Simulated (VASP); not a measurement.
Output of a VASP run:

### OSZICAR
```
       N       E                     dE             d eps       ncg     rms          rms(c)
DAV:   1     0.248171884798E+03    0.24817E+03   -0.20551E+04  1116   0.120E+03
DAV:   2    -0.210033445385E+02   -0.26918E+03   -0.26350E+03  1278   0.292E+02
DAV:   3    -0.368885883744E+02   -0.15885E+02   -0.15802E+02  1377   0.697E+01
DAV:   4    -0.371355177891E+02   -0.24693E+00   -0.24669E+00  1334   0.865E+00
DAV:   5    -0.371410533384E+02   -0.55355E-02   -0.55344E-02  1416   0.121E+00    0.125E+01
DAV:   6    -0.357055844016E+02    0.14355E+01   -0.35401E+00  1331   0.185E+01    0.906E+00
DAV:   7    -0.355903441587E+02    0.11524E+00   -0.16742E+00  1347   0.654E+00    0.391E+00
DAV:   8    -0.355833484235E+02    0.69957E-02   -0.20313E-01  1291   0.463E+00    0.107E+00
DAV:   9    -0.355827238620E+02    0.62456E-03   -0.28412E-02  1354   0.209E+00    0.228E-01
DAV:  10    -0.355822588665E+02    0.46500E-03   -0.31106E-03  1320   0.522E-01    0.106E-01
DAV:  11    -0.355824711470E+02   -0.21228E-03   -0.23185E-03  1356   0.370E-01    0.658E-02
DAV:  12    -0.355824027747E+02    0.68372E-04   -0.49733E-04  1305   0.224E-01    0.478E-02
DAV:  13    -0.355824254335E+02   -0.22659E-04   -0.37572E-05  1347   0.611E-02    0.237E-02
DAV:  14    -0.355824108008E+02    0.14633E-04   -0.52441E-05  1357   0.827E-02    0.370E-03
DAV:  15    -0.355824115820E+02   -0.78122E-06   -0.11599E-05  1361   0.180E-02    0.407E-03
DAV:  16    -0.355824113770E+02    0.20505E-06   -0.29625E-07   838   0.445E-03
   1 F= -.35582411E+02 E0= -.35582411E+02  d E =-.318265E-12
```

### OUTCAR
```
------------------------ aborting loop because EDIFF is reached ----------------------------------------
  FORCE on cell =-STRESS in cart. coord.  units (eV):
  Direction    XX          YY          ZZ          XY          YZ          ZX
  --------------------------------------------------------------------------------------
  Total       -0.0141630     -0.0141630      0.0361018      0.0000000     -0.0000000      0.0000000
  in kB       -0.1311337     -0.1311337      0.3342628      0.0000000     -0.0000000      0.0000000
  external PRESSURE =       0.0239985 kB  Pullay stress =       0.0000000 kB
  volume of cell :      173.04
      direct lattice vectors                 reciprocal lattice vectors
    -2.862494498  2.862494498  5.279613065     0.000000000  0.174672825  0.094703910
     2.862494498 -2.862494498  5.279613065     0.174672825  0.000000000  0.094703910
     2.862494498  2.862494498 -5.279613065     0.174672825  0.174672825  0.000000000
  FREE ENERGIE OF THE ION-ELECTRON SYSTEM (eV)
  ---------------------------------------------------
  free  energy   TOTEN  =       -35.5824113770 eV

  energy  without entropy=      -35.5824113770  energy(sigma->0) =      -35.58241138
```
(Selected blocks of OUTCAR.)

### POSCAR
```
CdSiP2
1
   -2.8624944979     2.8624944979     5.2796130654
    2.8624944979    -2.8624944979     5.2796130654
    2.8624944979     2.8624944979    -5.2796130654
Cd Si P
2 2 4
Direct
  0.7500000000   0.2500000000   0.5000000000
  0.0000000000   0.0000000000   0.0000000000
  0.2500000000   0.7500000000   0.5000000000
  0.5000000000   0.5000000000   0.0000000000
  0.1714640346   0.1250000000   0.5464640346
  0.5785359654   0.6250000000   0.4535359654
  0.3750000000   0.8285359654   0.9535359654
  0.8750000000   0.4214640346   0.0464640346
```

Task: Reconstruct the remaining input files.

Result: One answer among several that fit: the input of the run itself, PBE GGA, plane waves, VASP's PBE PAW potentials (set 64).

INCAR:
```
ALGO  =  Normal
EDIFF  =  1E-6
ENCUT  =  400
GGA  =  PE
ISMEAR  =  0
LASPH  =  .True.
LCHARG  =  .True.
LMAXMIX  =  4
LREAL  =  .False.
LWAVE  =  .False.
NELM  =  100
PREC  =  Accurate
SIGMA  =  0.05
SYSTEM  =  CdSiP2
```

File KPOINTS:
```
Automatic mesh
0
Gamma
5 5 5
0 0 0
```

POTCAR, in this order: Cd Si P (PBE.64 set). Program: vasp_std.

The structure was generated: CdSiP2 was put into the chalcopyrite type (I-42d), which need not be its known phase. It was relaxed first, which changed the volume by +9 %.
